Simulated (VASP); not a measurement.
A cell of Ti$_{3}$B (relaxed from the D03 structure, space group Fm-3m) near zero stress, with its cubic symmetry held:

```
Ti3B
1.0
    0.00000     2.96365     2.96365
    2.96365     0.00000     2.96365
    2.96365     2.96365     0.00000
B Ti
1 3
Cartesian
  0.00000   0.00000   0.00000
  2.96365   2.96365   2.96365
  1.48183   1.48183   1.48183
  4.44548   4.44548   4.44548
```

These are PBEsol GGA, VASP's PBE PAW potentials (set 64) (plane waves; VASP) values and carry that method's errors.

```csv
run,ΔE (meV/atom),σxx,σyy,σzz,"largest shear component, with its sign (GPa)",largest force (eV/Å)
as it is,0.0,0.07,0.07,0.07,0.00,0.000
after one change,1.3,2.43,2.43,2.09,0.00,0.000
```
Stress is in GPa, positive when the cell is compressed.

### Question
Which change was made?
(A) uniaxial strain of -1.5 % along z
(B) atom 1 (B) moved by -0.150 Å along z
(C) biaxial strain of -4.0 % in the yz plane
(D) atom 4 (Ti) moved by 0.150 Å along z

### Answer
A, uniaxial strain of -1.5 % along z

The structure was generated: Ti3B was put into the D03 type (Fm-3m), which need not be its known phase. Squeezing it along z raises the stress across z more than along z, so C12 exceeds C11 here: the cubic cell is unstable to a tetragonal distortion, and only its symmetry holds it. The electron count is odd and the run is not spin-polarised, which forces a metal.
